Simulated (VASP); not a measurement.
# WF5 (P6/mmm) in VASP: relaxation of cell and atoms with PBE

Aim: the relaxation of cell and atoms of WF5 with PBE.

Program: VASP 6.6.1. These are calculated values, not measurements. Logs are shortened: lines on timing, memory, paths and dates and some standing lists are left out, and cuts for length are marked.

**1. The cell of the first run**

It takes space group P6/mmm (No. 191, hexagonal). Conventional cell: a = 4.272 Å, b = 4.272 Å, c = 5.764 Å, α = 90.00°, β = 90.00°, γ = 120.00°. W (site symmetry 6/mmm) has 8 F at 1.84 to 2.14 Å within 2.4 Å. Within 2.4 Å of F (site symmetry 6mm) lie 1 W at 1.84 Å and 1 F at 2.08 Å. Within 2.9 Å of F (site symmetry mmm) lie 2 W at 2.14 Å and 8 F at 2.14 to 2.82 Å.

The cell was generated, and may not be a known phase.

**2. Relaxation of cell and atoms, PBE, collinear spin**

Input file INCAR:

```
SYSTEM = WF5
  ALGO = Normal
  EDIFF = 1E-7
  EDIFFG = -0.04
  ENCUT = 600
  GGA = PE
  GGA_COMPAT = .False.
  IBRION = 2
  ISIF = 3
  ISMEAR = 0
  ISPIN = 2
  LASPH = .True.
  LCHARG = .False.
  LMAXMIX = 4
  LORBIT = 11
  LREAL = .False.
  LWAVE = .False.
  MAGMOM = 0.42 0.05 0.05 -0.01 -0.01 -0.01
  NELM = 200
  NELMIN = 4
  NSW = 90
  PREC = Accurate
  SIGMA = 0.1
```

Input file KPOINTS:

```
k-points
0
Gamma
  6 6 4
  0 0 0
```

Input file POSCAR:

```
WF5
1.0
    4.2722766300      0.0000000000      0.0000000000
   -2.1361383200      3.6999001000      0.0000000000
    0.0000000000      0.0000000000      5.7635192200
W F
1 5
Direct
    0.0000000000      0.0000000000      0.0000000000
    0.0000000000      0.0000000000      0.6805662300
    0.0000000000      0.0000000000      0.3194337700
    0.5000000000      0.0000000000      0.0000000000
    0.0000000000      0.5000000000      0.0000000000
    0.5000000000      0.5000000000      0.0000000000
```

Potentials or basis: VASP PAW PBE potentials, release 64 (W_sv, F).

Command:

```console
cat potpaw_PBE.64/W_sv/POTCAR potpaw_PBE.64/F/POTCAR > POTCAR
mpirun -np 1 vasp_std > vasp.out
```

OUTCAR:

```text
SYSTEM = WF5
   EDIFF = 1E-7
   EDIFFG = -0.04
   ENCUT = 600
   GGA = PE
   IBRION = 2
   ISIF = 3
   ISMEAR = 0
   ISPIN = 2
   LASPH = .True.
   LORBIT = 11
   LREAL = .False.
   NELM = 200
   NELMIN = 4
   NSW = 90
   PREC = Accurate

 ion  position               nearest neighbor table
   1  0.000  0.000  0.000-   2 1.84   3 1.84   4 2.14   4 2.14   6 2.14   6 2.14   5 2.14   5 2.14

   2  0.000  0.000  0.681-   1 1.84
   3  0.000  0.000  0.319-   1 1.84
   4  0.500  0.000  0.000-   1 2.14   1 2.14
   5  0.000  0.500  0.000-   1 2.14   1 2.14
   6  0.500  0.500  0.000-   1 2.14   1 2.14

  LATTYP: Found a hexagonal cell.
 ALAT       =     4.2722766300
 C/A-ratio  =     1.3490510375

  Lattice vectors:

 A1 = (   4.2722766300,   0.0000000000,   0.0000000000)
 A2 = (  -2.1361383200,   3.6999001000,   0.0000000000)
 A3 = (   0.0000000000,   0.0000000000,   5.7635192200)

Analysis of symmetry for initial positions (statically):
=====================================================================
 Subroutine PRICEL returns:
 Original cell was already a primitive cell.

 Routine SETGRP: Setting up the symmetry group for a
 hexagonal supercell.

 Subroutine GETGRP returns: Found 24 space group operations
 (whereof 24 operations were pure point group operations)
 out of a pool of 24 trial point group operations.

The static configuration has the point symmetry D_6h.

Analysis of symmetry for dynamics (positions and initial velocities):
=====================================================================
 Subroutine PRICEL returns:
 Original cell was already a primitive cell.

 Routine SETGRP: Setting up the symmetry group for a
 hexagonal supercell.

 Subroutine GETGRP returns: Found 24 space group operations
 (whereof 24 operations were pure point group operations)
 out of a pool of 24 trial point group operations.

The dynamic configuration has the point symmetry D_6h.

Analysis of structural, dynamic, and magnetic symmetry:
=====================================================================
 Subroutine PRICEL returns:
 Original cell was already a primitive cell.

 Routine SETGRP: Setting up the symmetry group for a
 hexagonal supercell.

 Subroutine GETGRP returns: Found 24 space group operations
 (whereof 24 operations were pure point group operations)
 out of a pool of 24 trial point group operations.

The overall configuration has the point symmetry D_6h.

 Subroutine INISYM returns: Found 24 space group operations
 (whereof 24 operations are pure point group operations),
 and found     1 'primitive' translations

----------------------------------------------------------------------------------------

                                     Primitive cell

  volume of cell :      91.1039

  direct lattice vectors                    reciprocal lattice vectors
     4.272276630  0.000000000  0.000000000     0.234067240  0.135138784  0.000000000
    -2.136138320  3.699900100  0.000000000     0.000000000  0.270277568  0.000000000
     0.000000000  0.000000000  5.763519220     0.000000000  0.000000000  0.173505104

  length of vectors
     4.272276630  4.272276638  5.763519220     0.270277568  0.270277568  0.173505104

  position of ions in fractional coordinates (direct lattice)
     0.000000000  0.000000000  0.000000000
     0.000000000  0.000000000  0.680566230
     0.000000000  0.000000000  0.319433770
     0.500000000  0.000000000  0.000000000
     0.000000000  0.500000000  0.000000000
     0.500000000  0.500000000  0.000000000

  ion indices of the primitive-cell ions
   primitive index   ion index
                 1           1
                 2           2
                 3           3
                 4           4
                 5           5
                 6           6

----------------------------------------------------------------------------------------

 KPOINTS: k-points

Automatic generation of k-mesh.
 Grid dimensions read from file:
[... 43 lines left out ...]
   k-points           NKPTS =     21   k-points in BZ     NKDIM =     21   number of bands    NBANDS=     29
   number of dos      NEDOS =    301   number of ions     NIONS =      6
   total plane-waves  NPLWV =  62208
   dimension x,y,z NGX =    36 NGY =   36 NGZ =   48
   dimension x,y,z NGXF=    72 NGYF=   72 NGZF=   96
   ions per type =               1   5
   NGX,Y,Z   is equivalent  to a cutoff of  14.01, 14.01, 13.85 a.u.
   NGXF,Y,Z  is equivalent  to a cutoff of  28.02, 28.02, 27.69 a.u.
 SYSTEM =  WF5
   PREC   = accura    normal or accurate (medium, high low for compatibility)
   ISTART =      0    job   : 0-new  1-cont  2-samecut
   ICHARG =      2    charge: 1-file 2-atom 10-const
   ISPIN  =      2    spin polarized calculation?
   LNONCOLLINEAR =      F non collinear calculations
   LSORBIT =      F    spin-orbit coupling
   LASPH  =      T    aspherical Exc in radial PAW
   ENCUT  =  600.0 eV  44.10 Ry    6.64 a.u.   8.53  8.53 11.51*2*pi/ulx,y,z
   NELM   =    200;   NELMIN=  4; NELMDL= -5     # of ELM steps
   EDIFF  = 0.1E-06   stopping-criterion for ELM
   LREAL  =      F    real-space projection
   EDIFFG = -.4E-01   stopping-criterion for IOM
   NSW    =     90    number of steps for IOM
   IBRION =      2    ionic relax: 0-MD 1-quasi-New 2-CG
   NFREE  =      1    steps in history (QN), initial steepest desc. (CG)
   ISIF   =      3    stress and relaxation
   ISYM   =      2    0-nonsym 1-usesym 2-fastsym
   POTIM  = 0.5000    time-step for ionic-motion
   TEBEG  =    0.0;   TEEND  =   0.0 temperature during run
   PSTRESS=    0.0 pullay stress
   NELECT =      49.0000    total number of electrons
   NUPDOWN=      -1.0000    fix difference up-down
   EMIN   =  10.00;   EMAX   =-10.00  energy-range for DOS
   EFERMI =   0.00;   METHOD = LEGACY
   ISMEAR =     0;   SIGMA  =   0.10  broadening in eV -4-tet -1-fermi 0-gaus
   EFERMI_NEDOS =   21; number of points for ismear=-14 and -15
   IALGO  =     38    algorithm
   IMIX   =      4    mixing-type and parameters
     AMIX     =   0.40;   BMIX     =  1.00
     AMIX_MAG =   1.60;   BMIX_MAG =  1.00
  volume/ion in A,a.u.               =      15.18       102.47
  Fermi-wavevector in a.u.,A,eV,Ry     =   1.331357  2.515900 24.116478  1.772511
  Thomas-Fermi vector in A             =   2.460374
   LORBIT       =     11    0 simple, 1 ext, 2 COOP (PROOUT), +10 PAW based schemes
   GGA     = PE    functional components
   LHFCALC =     F    Hartree Fock is set to
   AEXX    =    0.0000 exact exchange contribution
   IVDW    =     0    specifies the selected vdW correction
   LEPSILON=     F    determine dielectric tensor
   LRPA    =     F    only Hartree local field effects (RPA)
 conjugate gradient relaxation of ions
 spin polarized calculation
 Gauss-broadening in eV      SIGMA  =   0.10
  energy-cutoff  :      600.00
  volume of cell :       91.10
 maximum number of plane-waves:      3113
 NGX is ok and might be reduce to    36
   NGX = 17   NGY = 17   NGZ = 23

--------------------------------------- Ionic step        1  -------------------------------------------

 number of electron      48.9999992 magnetization       0.8675256

 Free energy of the ion-electron system (eV)
  ---------------------------------------------------
  ext. energy  EPLUGINS =         0.00000000
  ---------------------------------------------------
  free energy    TOTEN  =       -33.26162962 eV

  energy without entropy =      -33.24218193  energy(sigma->0) =      -33.25190577

------------------------ aborting loop because EDIFF is reached ----------------------------------------

  FORCE on cell =-STRESS in cart. coord.  units (eV):
  Direction    XX          YY          ZZ          XY          YZ          ZX
  --------------------------------------------------------------------------------------
  -------------------------------------------------------------------------------------
  Total        2.5615824      2.5615824      7.9998655     -0.0000000      0.0000000      0.0000000
  in kB       45.0486516     45.0486518    140.6877100     -0.0000001      0.0000000      0.0000000
  external PRESSURE =      76.9283378 kB  Pullay stress =       0.0000000 kB
[... 101 lines left out ...]
  FREE ENERGIE OF THE ION-ELECTRON SYSTEM (eV)
  ---------------------------------------------------
  free  energy   TOTEN  =       -33.4571045114 eV

  energy  without entropy=      -33.4380077722  energy(sigma->0) =      -33.44755614

 E-fermi :   0.2658     XC(G=0):  -7.9363

 val. band max:        0.2646901230   @ k =   0.1667   0.0000   0.0000
 cond. band min:       0.2813951025   @ k =   0.3333   0.0000   0.2500
 fundamental gap:      0.0167049794
 Fermi energy:         0.2658293665

 spin component 1

 k-point     1 :       0.0000    0.0000    0.0000
  band No.  band energies     occupation
      1     -77.4667      1.00000
      2     -41.7678      1.00000
      3     -41.5113      1.00000
      4     -41.5113      1.00000
      5     -24.8524      1.00000
      6     -24.5939      1.00000
[... 1336 lines left out ...]
     28       2.6139      0.00000
     29       5.7109      0.00000

[... ionic steps 4 to 7 ...]

--------------------------------------- Ionic step        8  -------------------------------------------

 number of electron      48.9999972 magnetization       0.8797266

------------------------ aborting loop because EDIFF is reached ----------------------------------------
[... 75 lines left out ...]
--------------------------------------- Ionic step       10  -------------------------------------------

 number of electron      48.9999969 magnetization       0.8809886

 Free energy of the ion-electron system (eV)
  ---------------------------------------------------
  ext. energy  EPLUGINS =         0.00000000
  ---------------------------------------------------
  free energy    TOTEN  =       -33.68400303 eV

  energy without entropy =      -33.66459696  energy(sigma->0) =      -33.67429999

 E-fermi :  -0.0746     XC(G=0):  -7.7355

 val. band max:       -0.0881811570   @ k =   0.1667   0.1667   0.0000
 cond. band min:      -0.0646741146   @ k =   0.3333   0.0000   0.0000
 fundamental gap:      0.0235070424
 Fermi energy:        -0.0746043946

 spin component 1

 k-point     1 :       0.0000    0.0000    0.0000
  band No.  band energies     occupation
      1     -77.7986      1.00000
      2     -41.9916      1.00000
      3     -41.8715      1.00000
      4     -41.8715      1.00000
      5     -25.2893      1.00000
      6     -24.6663      1.00000
[... 1369 lines left out ...]
  FREE ENERGIE OF THE ION-ELECTRON SYSTEM (eV)
  ---------------------------------------------------
  free  energy   TOTEN  =       -33.6840030258 eV

  energy  without entropy=      -33.6645969582  energy(sigma->0) =      -33.67429999

 reached required accuracy - stopping structural energy minimisation

 total charge

# of ion       s       p       d       tot
------------------------------------------
    1        2.271   6.322   2.803  11.395
    2        1.749   4.307   0.000   6.056
    3        1.749   4.307   0.000   6.056
    4        1.747   4.349   0.000   6.096
    5        1.747   4.349   0.000   6.096
    6        1.747   4.349   0.000   6.096
--------------------------------------------------
tot         11.008  27.984   2.803  41.795

 magnetization (x)

# of ion       s       p       d       tot
------------------------------------------
    1        0.012   0.006   0.730   0.747
    2        0.000   0.040   0.000   0.040
    3        0.000   0.040   0.000   0.040
    4        0.003  -0.013   0.000  -0.011
    5        0.003  -0.013   0.000  -0.011
    6        0.003  -0.013   0.000  -0.011
--------------------------------------------------
tot          0.020   0.045   0.730   0.796
```

Wall time 34 min (1 thread of AMD EPYC 7R13, shared host); peak memory 0.32 GiB.

Results:

| Property | Result |
| --- | --- |
| Free energy | -33.6840 eV |
| Relaxed volume | 17.54 Å³/atom |
| Relaxed cell | a = 4.321 Å, b = 4.321 Å, c = 6.507 Å, α = 90.00°, β = 90.00°, γ = 120.00° |
| Space group after relaxing (to 0.1 Å) | P6/mmm (No. 191) |
| Energy gained by relaxing | 70.4 meV/atom |
| Ionic steps | 10 |
| Pressure after relaxing | 0.2 GPa |
| Largest force after relaxing | 0.021 eV/Å |
| Net moment | 0.88 μB per cell |
| Site moments | W +0.75; F +0.04, -0.01 (each value once) μB |
| Valence electrons inside the program's atomic spheres | W 11.39; F 6.06, 6.10 (each value once) |

Forces on the atoms (eV/Å):
```
W    0.000  0.000  0.000
F    0.000  0.000  0.021
F    0.000  0.000 -0.021
F    0.000  0.000  0.000
F    0.000  0.000  0.000
F    0.000  0.000  0.000
```

Stress tensor (GPa, compression positive):
```
0.26 0.00 0.00
0.00 0.26 0.00
0.00 0.00 0.10
```

Step by step:
```csv
step,energy change (eV),largest force (eV/Å),pressure (GPa),volume (Å³)
1,0.0000,0.4674,7.69,91.10
2,-0.1441,2.4760,-4.79,101.00
3,-0.1955,1.8419,-1.10,97.39
4,-0.3583,0.1568,0.51,101.09
5,-0.3593,0.3401,0.72,101.44
6,-0.4064,0.4432,-1.36,104.55
7,-0.4064,0.4595,-1.40,104.61
8,-0.4196,0.1359,1.01,104.61
9,-0.4212,0.0090,0.41,104.62
10,-0.4224,0.0208,0.21,105.23
```

Final structure:
```yaml
crystal:
  lattice:
    - [4.32123, 0.00000, 0.00000]
    - [-2.16061, 3.74229, 0.00000]
    - [0.00000, 0.00000, 6.50696]
  atoms:
    - { symbol: W, position: [0.00000, 0.00000, 0.00000] }
    - { symbol: F, position: [0.00000, 0.00000, 0.71273] }
    - { symbol: F, position: [0.00000, 0.00000, 0.28727] }
    - { symbol: F, position: [0.50000, 0.00000, 0.00000] }
    - { symbol: F, position: [0.00000, 0.50000, 0.00000] }
    - { symbol: F, position: [0.50000, 0.50000, 0.00000] }
```

Caveat: the volume moved by over 15 % at a fixed basis, so the end points are rough; spin-orbit coupling is left out, which moves the levels of the heavy elements.
